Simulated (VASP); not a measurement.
Computed with PBE GGA, VASP's PBE PAW potentials (set 64) (plane waves; VASP).

VASP ran on this input.

**INCAR**
```
SYSTEM  =  Ni3Si(111) slab
PREC  =  Normal; ENCUT  =  400; LREAL  =  Auto
LASPH  =  .TRUE.
EDIFF  =  1E-5; NELM  =  100; NELMIN  =  4
ALGO  =  Normal; LMAXMIX  =  4
ISMEAR  =  1; SIGMA  =  0.1
GGA  =  PE
IBRION  =  2; NSW  =  50; ISIF  =  2
EDIFFG  =  -0.03
LWAVE  =  .TRUE.; LCHARG  =  .FALSE.
DIPOL  =  0.5 0.5 0.5
LDIPOL  =  .TRUE.; IDIPOL  =  3
```

File KPOINTS:
```
kpoints
0
gamma
7 7 1
0 0 0
```

File POSCAR:
```
Ni3Si(111) slab
1
    4.9580140796     0.0000000000     0.0000000000
   -2.4790070398     4.2937653046     0.0000000000
    0.0000000000     0.0000000000    29.1509481651
Si Ni
7 21
Direct
  0.0000000000   0.0000000000   0.2916950000
  0.3333330000   0.6666670000   0.3611300000
  0.6666670000   0.3333330000   0.4305650000
  0.0000000000   0.0000000000   0.5000000000
  0.3333330000   0.6666670000   0.5694350000
  0.6666670000   0.3333330000   0.6388700000
  0.0000000000   0.0000000000   0.7083050000
  0.5000000000   0.5000000000   0.2916950000
  0.5000000000   0.0000000000   0.2916950000
  0.0000000000   0.5000000000   0.2916950000
  0.8333330000   0.1666670000   0.3611300000
  0.8333330000   0.6666670000   0.3611300000
  0.3333330000   0.1666670000   0.3611300000
  0.1666670000   0.8333330000   0.4305650000
  0.1666670000   0.3333330000   0.4305650000
  0.6666670000   0.8333330000   0.4305650000
  0.5000000000   0.5000000000   0.5000000000
  0.5000000000   0.0000000000   0.5000000000
  0.0000000000   0.5000000000   0.5000000000
  0.8333330000   0.1666670000   0.5694350000
  0.8333330000   0.6666670000   0.5694350000
  0.3333330000   0.1666670000   0.5694350000
  0.1666670000   0.8333330000   0.6388700000
  0.1666670000   0.3333330000   0.6388700000
  0.6666670000   0.8333330000   0.6388700000
  0.5000000000   0.5000000000   0.7083050000
  0.5000000000   0.0000000000   0.7083050000
  0.0000000000   0.5000000000   0.7083050000
```

POTCAR, in this order: Si Ni (PBE.64 set). Program: vasp_std.

### Question
What will the output report for the number of irreducible k-points (NKPTS), largest plane-wave count, number of space-group operations, FFT grid (NGX, NGY, NGZ)?

### Answer

The number of irreducible k-points (NKPTS) is 8. The largest plane-wave count is 11302 and the number of space-group operations is 12. The FFT grid (NGX, NGY, NGZ) is 24 × 24 × 144.

The cell is a thin slab with vacuum, built from Ni3Si (L1_2): (111) face. The run is not spin-polarised, so no magnetic state was tried.
